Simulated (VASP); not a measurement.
OSZICAR of a VASP run on MnAs (relaxed from the NiAs type structure, space group P6_3/mmc):

File OSZICAR:
```
       N       E                     dE             d eps       ncg     rms          rms(c)
DAV:   1     0.301909425003E+03    0.30191E+03   -0.17422E+04  6768   0.137E+03
DAV:   2    -0.157024444103E+02   -0.31761E+03   -0.30785E+03  6296   0.408E+02
DAV:   3    -0.331667150083E+02   -0.17464E+02   -0.17000E+02  7760   0.102E+02
DAV:   4    -0.334919598872E+02   -0.32524E+00   -0.32515E+00  6344   0.138E+01
DAV:   5    -0.334965937587E+02   -0.46339E-02   -0.46376E-02  7488   0.185E+00    0.199E+01
DAV:   6    -0.343673925594E+02   -0.87080E+00   -0.49386E+01  6856   0.718E+01    0.200E+01
DAV:   7    -0.305002982782E+02    0.38671E+01   -0.19053E+01  6536   0.490E+01    0.546E+00
DAV:   8    -0.305482808303E+02   -0.47983E-01   -0.11823E+00  6320   0.600E+00    0.287E+00
DAV:   9    -0.305278397751E+02    0.20441E-01   -0.14263E-01  6728   0.355E+00    0.865E-01
DAV:  10    -0.305281452543E+02   -0.30548E-03   -0.12736E-02  6496   0.753E-01    0.467E-01
DAV:  11    -0.305277944128E+02    0.35084E-03   -0.21983E-03  6944   0.438E-01    0.153E-01
DAV:  12    -0.305278110464E+02   -0.16634E-04   -0.32551E-04  7560   0.162E-01    0.440E-02
DAV:  13    -0.305278067271E+02    0.43193E-05   -0.44922E-05  6728   0.407E-02    0.148E-02
DAV:  14    -0.305278055700E+02    0.11571E-05   -0.74635E-06  6816   0.208E-02    0.779E-03
DAV:  15    -0.305278034559E+02    0.21140E-05   -0.54465E-07  6560   0.604E-03    0.224E-03
DAV:  16    -0.305278032262E+02    0.22972E-06   -0.17309E-07  3720   0.283E-03    0.110E-03
DAV:  17    -0.305278034457E+02   -0.21946E-06   -0.30082E-08  3112   0.114E-03    0.384E-04
DAV:  18    -0.305278034738E+02   -0.28118E-07   -0.40610E-09  3104   0.503E-04
   1 F= -.30527803E+02 E0= -.30527803E+02  d E =0.000000E+00  mag=     4.8316
```

### Question
Which electronic solver shows in the log?

### Answer
It is blocked Davidson (ALGO = Normal, or the opening steps of other solvers). The INCAR had ALGO = Normal.

### Question
How was spin treated?

### Answer
Collinear spin (ISPIN = 2): the summary line carries one mag value, 4.83 μB in the cell.

### Question
Can the final energy be trusted as converged?

### Answer
The calculation finished and met its thresholds. It stopped with EDIFF = 1E-7, NELM = 100 (PBEsol GGA, plane waves, VASP's PBE PAW potentials (set 64)).

The structure was generated: MnAs was put into the NiAs type (P6_3/mmc), the structure of its known ferromagnetic phase, in a guessed cell that was far too large. It was relaxed first, which changed the volume by -30 %. The Mn moments are parallel, at 2.46 μB each. Both this moment and the relaxed cell are well below the measured ones, so a converged energy doesn't mean that the magnetic state is right.
